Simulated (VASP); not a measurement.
# AcN in VASP: a series of runs

The runs below take AcN through relaxation of shape and atoms at fixed volume, single point, with PBE.

Program: VASP 6.6.1. These are calculated values, not measurements. Logs are shortened: lines on timing, memory, paths and dates and some standing lists are left out, and cuts for length are marked.

**1. The cell of the first run**

Symmetry: P-6m2, No. 187, hexagonal system. Conventional cell: a = 3.710 Å, b = 3.710 Å, c = 3.377 Å, α = 90.00°, β = 90.00°, γ = 120.00°. Within 3.8 Å of Ac (site symmetry -6m2) lie 6 N at 2.73 Å and 8 Ac at 3.38 to 3.71 Å. Within 3.8 Å of N (site symmetry -6m2) lie 6 Ac at 2.73 Å and 8 N at 3.38 to 3.71 Å.

**2. Relaxation of shape and atoms at fixed volume, PBE**

The input, INCAR:

```
PREC = Accurate
ENCUT = 600
EDIFF = 1E-6
ISMEAR = 0
SIGMA = 0.05
LREAL = False
LASPH = True
NELM = 100
ALGO = Normal
ISIF = 4
LWAVE = False
LCHARG = False
GGA = PE
IBRION = 2
NSW = 60
EDIFFG = -0.01
```

The input, KPOINTS:

```
regular mesh
0
Gamma
  10 10 10
```

The input, POSCAR:

```
AcN
1.0
    3.7100011766      0.0000000000      0.0000000000
   -1.8550005883      3.2129552670      0.0000000000
    0.0000000000      0.0000000000      3.3765251304
Ac N
1 1
Direct
    0.0000000000      0.0000000000      0.0000000000
    0.6666666667      0.3333333333      0.5000000000
```

Potentials or basis: VASP PAW PBE potentials, release 64 (Ac, N).

Launch:

```sh
$ cat potpaw_PBE.64/Ac/POTCAR potpaw_PBE.64/N/POTCAR > POTCAR
$ mpirun -np 1 vasp_std > vasp.out
```

OUTCAR:

```text
PREC = Accurate
   ENCUT = 600
   EDIFF = 1E-6
   ISMEAR = 0
   LREAL = False
   LASPH = True
   NELM = 100
   ISIF = 4
   GGA = PE
   IBRION = 2
   NSW = 60
   EDIFFG = -0.01

 ion  position               nearest neighbor table
   1  0.000  0.000  0.000-   2 2.73   2 2.73   2 2.73   2 2.73   2 2.73   2 2.73
   2  0.667  0.333  0.500-   1 2.73   1 2.73   1 2.73   1 2.73   1 2.73   1 2.73

  LATTYP: Found a hexagonal cell.
 ALAT       =     3.7100011766
 C/A-ratio  =     0.9101143018

  Lattice vectors:

 A1 = (   3.7100011766,   0.0000000000,   0.0000000000)
 A2 = (  -1.8550005883,   3.2129552670,   0.0000000000)
 A3 = (   0.0000000000,   0.0000000000,   3.3765251304)

Analysis of symmetry for initial positions (statically):
=====================================================================
 Subroutine PRICEL returns:
 Original cell was already a primitive cell.

 Routine SETGRP: Setting up the symmetry group for a
 hexagonal supercell.

 Subroutine GETGRP returns: Found 12 space group operations
 (whereof 12 operations were pure point group operations)
 out of a pool of 24 trial point group operations.

The static configuration has the point symmetry D_3h.

Analysis of symmetry for dynamics (positions and initial velocities):
=====================================================================
 Subroutine PRICEL returns:
 Original cell was already a primitive cell.

 Routine SETGRP: Setting up the symmetry group for a
 hexagonal supercell.

 Subroutine GETGRP returns: Found 12 space group operations
 (whereof 12 operations were pure point group operations)
 out of a pool of 24 trial point group operations.

The dynamic configuration has the point symmetry D_3h.

 Subroutine INISYM returns: Found 12 space group operations
 (whereof 12 operations are pure point group operations),
 and found     1 'primitive' translations

----------------------------------------------------------------------------------------

                                     Primitive cell

  volume of cell :      40.2484

  direct lattice vectors                    reciprocal lattice vectors
     3.710001177  0.000000000  0.000000000     0.269541693  0.155619969  0.000000000
    -1.855000588  3.212955267  0.000000000     0.000000000  0.311239939  0.000000000
     0.000000000  0.000000000  3.376525130     0.000000000  0.000000000  0.296162463

  length of vectors
[... 98 lines left out ...]
   EFERMI_NEDOS =   21; number of points for ismear=-14 and -15
   IALGO  =     38    algorithm
   IMIX   =      4    mixing-type and parameters
     AMIX     =   0.40;   BMIX     =  1.00
     AMIX_MAG =   1.60;   BMIX_MAG =  1.00
  volume/ion in A,a.u.               =      20.12       135.80
  Fermi-wavevector in a.u.,A,eV,Ry     =   1.203738  2.274735 19.714636  1.448985
  Thomas-Fermi vector in A             =   2.339483
   LORBIT       =      0    0 simple, 1 ext, 2 COOP (PROOUT), +10 PAW based schemes
   GGA     = PE    functional components
   LHFCALC =     F    Hartree Fock is set to
   AEXX    =    0.0000 exact exchange contribution
   IVDW    =     0    specifies the selected vdW correction
   LEPSILON=     F    determine dielectric tensor
   LRPA    =     F    only Hartree local field effects (RPA)
 conjugate gradient relaxation of ions
 non-spin polarized calculation
 Gauss-broadening in eV      SIGMA  =   0.05
  energy-cutoff  :      600.00
  volume of cell :       40.25
 maximum number of plane-waves:      1363
 NGX is ok and might be reduce to    30
   NGX = 15   NGY = 15   NGZ = 13

--------------------------------------- Ionic step        1  -------------------------------------------

 number of electron      16.0000000 magnetization

 Free energy of the ion-electron system (eV)
  ---------------------------------------------------
  ext. energy  EPLUGINS =         0.00000000
  ---------------------------------------------------
  free energy    TOTEN  =       -14.06483893 eV

  energy without entropy =      -14.06466871  energy(sigma->0) =      -14.06475382

------------------------ aborting loop because EDIFF is reached ----------------------------------------

  FORCE on cell =-STRESS in cart. coord.  units (eV):
  Direction    XX          YY          ZZ          XY          YZ          ZX
  --------------------------------------------------------------------------------------
  -------------------------------------------------------------------------------------
  Total       -0.0648484     -0.0648484      0.0550479      0.0000000      0.0000000      0.0000000
  in kB       -2.5814350     -2.5814350      2.1913052      0.0000000      0.0000000      0.0000000
  external PRESSURE =      -0.9905216 kB  Pullay stress =       0.0000000 kB
[... 59 lines left out ...]
--------------------------------------- Ionic step        3  -------------------------------------------

 number of electron      16.0000000 magnetization

 Free energy of the ion-electron system (eV)
  ---------------------------------------------------
  ext. energy  EPLUGINS =         0.00000000
  ---------------------------------------------------
  free energy    TOTEN  =       -14.06490797 eV

  energy without entropy =      -14.06474648  energy(sigma->0) =      -14.06482722

 E-fermi :   7.3934     XC(G=0): -10.8154

 val. band max:        7.3632259834   @ k =   0.1000  -0.0000   0.0000
 cond. band min:       7.4561380775   @ k =   0.3000   0.3000   0.5000
 fundamental gap:      0.0929120941
 Fermi energy:         7.3933636175

 k-point     1 :       0.0000    0.0000    0.0000
  band No.  band energies     occupation
      1     -27.0670      2.00000
      2      -6.1084      2.00000
      3      -6.1084      2.00000
      4      -5.8085      2.00000
      5      -5.1155      2.00000
      6       5.7901      2.00000
      7       5.7901      2.00000
      8       7.1001      2.00000
      9       7.3240      1.95020
     10       8.6524      0.00000
     11      12.2329      0.00000
     12      12.2329      0.00000
[... 331 lines left out ...]
 k-point    24 :       0.4000    0.1000    0.1000
  band No.  band energies     occupation
      1     -26.8779      2.00000
      2      -8.6435      2.00000
      3      -6.7661      2.00000
      4      -5.7985      2.00000
      5      -3.3192      2.00000
      6       4.6108      2.00000
      7       6.1079      2.00000
      8       6.5841      2.00000
      9       8.3593      0.00000
     10      11.3357      0.00000
     11      12.2954      0.00000
     12      12.7538      0.00000

 [... further k-points ...]
[... 5 lines left out ...]
  --------------------------------------------------------------------------------------
  -------------------------------------------------------------------------------------
  Total       -0.0293781     -0.0293781     -0.0286612      0.0000000      0.0000000      0.0000000
  in kB       -1.1694618     -1.1694618     -1.1409229      0.0000000      0.0000000      0.0000000
  external PRESSURE =      -1.1599488 kB  Pullay stress =       0.0000000 kB
[... 17 lines left out ...]
  FREE ENERGIE OF THE ION-ELECTRON SYSTEM (eV)
  ---------------------------------------------------
  free  energy   TOTEN  =       -14.0649079676 eV

  energy  without entropy=      -14.0647464787  energy(sigma->0) =      -14.06482722

 reached required accuracy - stopping structural energy minimisation
```

CONTCAR:

```text
AcN
   1.00000000000000
     3.7078881089680547    0.0000000000000000    0.0000000000000000
    -1.8539440544840273    3.2111252967508341    0.0000000000000000
     0.0000000000000000    0.0000000000000000    3.3803746850601120
  Ac              N
     1     1
Direct
     0.0000000000000000    0.0000000000000000    1.0000000000000000
     0.6666666667000030    0.3333333332999970    0.5000000000000000

  0.00000000E+00  0.00000000E+00  0.00000000E+00
  0.00000000E+00  0.00000000E+00  0.00000000E+00
```

It took 78 s on 1 thread of Intel Xeon Platinum 8375C at 2.90GHz (Ice Lake), shared host; peak memory 0.23 GiB.

Results:

```
Free energy               : -14.0649 eV
Energy gained by relaxing : 0.0 meV/atom
Ionic steps               : 3
Pressure after relaxing   : -0.1 GPa
Band gap on the k mesh    : zero (bands 8 and 9 overlap by 0.13 eV)
```

Final structure:
```
Ac N
1.0
     3.70789    0.00000    0.00000
    -1.85394    3.21113    0.00000
     0.00000    0.00000    3.38037
Ac N
1 1
Direct
  0.00000 0.00000 0.00000
  0.66667 0.33333 0.50000
```

Caveat: spin-orbit coupling is left out, which moves the levels of the heavy elements.

**3. Single point, PBE (atoms moved at random and the cell strained at random)**

The input, INCAR:

```
ALGO     = Normal         # electronic algorithm
EDIFF    = 1E-7           # SCF threshold, eV
ENCUT    = 520            # plane-wave cutoff, eV
GGA      = PE             # functional
ISIF     = 2              # what is computed and relaxed
ISMEAR   = 0              # smearing method
LASPH    = T              # aspherical terms in the spheres
LCHARG   = F              # write CHGCAR
LREAL    = F              # projectors in reciprocal space
LWAVE    = F              # write WAVECAR
NBANDS   = 15             # bands
NELM     = 100            # most SCF steps
PREC     = Accurate       # precision mode
SIGMA    = 0.05           # smearing width, eV
```

The input, KPOINTS:

```
k-points
0
Gamma
  10 10 10
```

The input, POSCAR:

```
AcN
1.0
    3.7096260748      0.0030683660     -0.0220596238
   -1.8521557545      3.2689734904      0.0032476310
   -0.0201092781     -0.0081916062      3.4024204979
Ac N
1 1
Direct
   -0.0003096130      0.0041148701     -0.0089993275
    0.6669762797      0.3292184632      0.5089993275
```

Potentials or basis: VASP PAW PBE potentials, release 64 (Ac, N).

Launch:

```sh
$ cat potpaw_PBE.64/Ac/POTCAR potpaw_PBE.64/N/POTCAR > POTCAR
$ mpirun -np 1 vasp_std > vasp.out
```

OUTCAR:

```text
EDIFF = 1E-7
   ENCUT = 520
   GGA = PE
   ISIF = 2
   ISMEAR = 0
   LASPH = T
   LREAL = F
   NELM = 100
   PREC = Accurate

 ion  position               nearest neighbor table
   1  1.000  0.004  0.991-   2 2.67   2 2.72
   2  0.667  0.329  0.509-   1 2.67   1 2.72

  LATTYP: Found a triclinic cell.
 ALAT       =     6.4498212266
 B/A-ratio  =     0.5825304008
 C/A-ratio  =     0.5275324175
 COS(alpha) =     0.0016831476
 COS(beta)  =     0.0078009940
 COS(gamma) =     0.8656459710

  Lattice vectors:
[... 610 lines left out ...]
      9       8.0488      0.00000
     10       9.8933      0.00000
     11      11.6264      0.00000
     12      11.9066      0.00000
     13      13.0751      0.00000
     14      13.5971      0.00000
     15      13.8564      0.00000

 [... further k-points ...]
[... 5 lines left out ...]
  --------------------------------------------------------------------------------------
  -------------------------------------------------------------------------------------
  Total       -0.3962962     -0.7333935     -0.5213607      0.0045552     -0.0398355     -0.0400488
  in kB      -15.3820850    -28.4663908    -20.2364165      0.1768087     -1.5461980     -1.5544797
  external PRESSURE =     -21.3616308 kB  Pullay stress =       0.0000000 kB

 VOLUME and BASIS-vectors are now :
 -----------------------------------------------------------------------------
  energy-cutoff  :      520.00
  volume of cell :       41.28
      direct lattice vectors                 reciprocal lattice vectors
     3.709626075  0.003068366 -0.022059624     0.269454328  0.152667196  0.001960111
    -1.852155755  3.268973490  0.003247631    -0.000248540  0.305764877  0.000734685
    -0.020109278 -0.008191606  3.402420498     0.001747247  0.000697965  0.293920418

 POSITION                                       TOTAL-FORCE (eV/Angst)
 -----------------------------------------------------------------------------------
      3.68093      0.00840      3.34976         0.024847     -0.011069     -0.101439
      1.85423      1.07408      1.71819        -0.024847      0.011069      0.101439
 -----------------------------------------------------------------------------------
    total drift:                               -0.000094      0.000188     -0.000155

  FREE ENERGIE OF THE ION-ELECTRON SYSTEM (eV)
  ---------------------------------------------------
  free  energy   TOTEN  =       -14.0578558444 eV

  energy  without entropy=      -14.0577226673  energy(sigma->0) =      -14.05778926
```

It took 4.7 min on 1 thread of Intel Xeon Platinum 8375C at 2.90GHz (Ice Lake), shared host; peak memory 0.48 GiB.

Results:

```
Free energy            : -14.0579 eV
Pressure               : -2.1 GPa
Largest force          : 0.105 eV/Å
Band gap on the k mesh : zero (filled and empty bands touch)
```

Forces on the atoms (eV/Å):
```
Ac   0.025 -0.011 -0.101
N   -0.025  0.011  0.101
```

Stress tensor (GPa, compression positive):
```
-1.54  0.02 -0.16
 0.02 -2.85 -0.15
-0.16 -0.15 -2.02
```

Caveat: the cell differs from its parent crystal (atoms moved at random and the cell strained at random); spin-orbit coupling is left out, which moves the levels of the heavy elements.
